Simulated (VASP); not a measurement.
Computed with r2SCAN meta-GGA, VASP's PBE PAW potentials (set 64) (plane waves; VASP 6.6.1).

VASP ran on this input.

File POSCAR:
```
AlB2
1.0
  1.4603987172  -2.5294842823   0.0000000000
  1.4603987172   2.5294842823   0.0000000000
  0.0000000000   0.0000000000   3.1372295168
Al B
1 2
Cartesian
  0.0000000000   0.0000000000   3.1372295168
  1.4603987172   0.8431631138   1.5686147584
  1.4603987172  -0.8431631138   1.5686147584
```

KPOINTS:
```
Automatic mesh
0
Gamma
12 12 10
0 0 0
```

INCAR:
```
NSW  =  40
LREAL  =  .FALSE.   # projection in real space or not
LASPH  =  .TRUE.   # aspherical one-centre terms
SIGMA  =  0.1   # width (eV)
EDIFF  =  1E-7   # SCF stop (eV)
SYSTEM  =  AlB2
ISIF  =  3   # ions, shape and volume
ISMEAR  =  1
PREC  =  Accurate
PSTRESS  =  200   # kbar
ENCUT  =  600
METAGGA  =  R2SCAN
NELM  =  100   # most electronic steps
LMIXTAU  =  .TRUE.
IBRION  =  2   # conjugate gradients
EDIFFG  =  -0.01
LWAVE  =  .FALSE.
LCHARG  =  .FALSE.
ALGO  =  Normal   # blocked Davidson
```

POTCAR, in this order: Al B (PBE.64 set). Program: vasp_std.

What VASP printed:

File OSZICAR:
```
       N       E                     dE             d eps       ncg     rms          rms(c)
DAV:   1     0.659522101506E+01    0.65952E+01   -0.45094E+03  1888   0.104E+03
DAV:   2    -0.237497717768E+02   -0.30345E+02   -0.29307E+02  2584   0.148E+02
DAV:   3    -0.240929275387E+02   -0.34316E+00   -0.34279E+00  2424   0.188E+01
DAV:   4    -0.240938006042E+02   -0.87307E-03   -0.87305E-03  2816   0.807E-01
DAV:   5    -0.240938011653E+02   -0.56102E-06   -0.55951E-06  2408   0.155E-02    0.667E+00
DAV:   6    -0.215611244174E+02    0.25327E+01   -0.34384E+00  2136   0.140E+01    0.350E+00
DAV:   7    -0.213684385465E+02    0.19269E+00   -0.65653E-01  2432   0.619E+00    0.104E+00
DAV:   8    -0.213704890745E+02   -0.20505E-02   -0.21049E-01  2128   0.527E+00    0.650E-01
DAV:   9    -0.214488508791E+02   -0.78362E-01   -0.43957E-02  1968   0.227E+00    0.262E-01
DAV:  10    -0.214534257403E+02   -0.45749E-02   -0.12367E-02  2088   0.132E+00    0.143E-01
DAV:  11    -0.214507808557E+02    0.26449E-02   -0.13218E-03  2016   0.477E-01    0.544E-02
DAV:  12    -0.214510105324E+02   -0.22968E-03   -0.39595E-04  2080   0.282E-01    0.133E-02
DAV:  13    -0.214507589660E+02    0.25157E-03   -0.10042E-04  2120   0.136E-01    0.838E-03
DAV:  14    -0.214507622046E+02   -0.32386E-05   -0.23240E-06  2808   0.213E-02    0.242E-03
DAV:  15    -0.214507581262E+02    0.40783E-05   -0.25050E-06  1992   0.231E-02    0.158E-03
DAV:  16    -0.214507597796E+02   -0.16533E-05   -0.39820E-07  1920   0.990E-03    0.470E-04
DAV:  17    -0.214507597796E+02   -0.17963E-10   -0.18194E-08  1136   0.161E-03
   1 F= -.18557422E+02 E0= -.18557634E+02  d E =-.185574E+02
```

File OUTCAR:
```
------------------------ aborting loop because EDIFF is reached ----------------------------------------
  FORCE on cell =-STRESS in cart. coord.  units (eV):
  Direction    XX          YY          ZZ          XY          YZ          ZX
  --------------------------------------------------------------------------------------
  Total        2.9061651      2.9061640      2.8901912     -0.0000000     -0.0000000     -0.0000000
  in kB      200.8866830    200.8866044    199.7824997     -0.0000000     -0.0000000     -0.0000000
  external PRESSURE =       0.5185957 kB  Pullay stress =     200.0000000 kB
  volume of cell :       23.18
      direct lattice vectors                 reciprocal lattice vectors
     1.460398717 -2.529484282  0.000000000     0.342372254 -0.197668751  0.000000000
     1.460398717  2.529484282  0.000000000     0.342372254  0.197668751  0.000000000
     0.000000000  0.000000000  3.137229517     0.000000000  0.000000000  0.318752579
 POSITION                                       TOTAL-FORCE (eV/Angst)
 -----------------------------------------------------------------------------------
      0.00000      0.00000      0.00000         0.000000      0.000000      0.000000
      1.46040      0.84316      1.56861        -0.000000     -0.000000      0.000000
      1.46040     -0.84316      1.56861         0.000000      0.000000      0.000000
 -----------------------------------------------------------------------------------
    total drift:                                0.000000     -0.000000      0.000000
  FREE ENERGIE OF THE ION-ELECTRON SYSTEM (eV)
  ---------------------------------------------------
  free  energy   TOTEN  =       -21.4507597796 eV

  energy  without entropy=      -21.4513955664  energy(sigma->0) =      -21.45097171
  enthalpy is  TOTEN    =       -18.5574220569 eV   P V=        2.8933377227

 reached required accuracy - stopping structural energy minimisation
```
(Selected blocks of OUTCAR.)

The compound is AlB2 in the AlB2 type structure. It was relaxed first under an external pressure of 20 GPa. The electron count is odd and the run is not spin-polarised, which forces a metal.
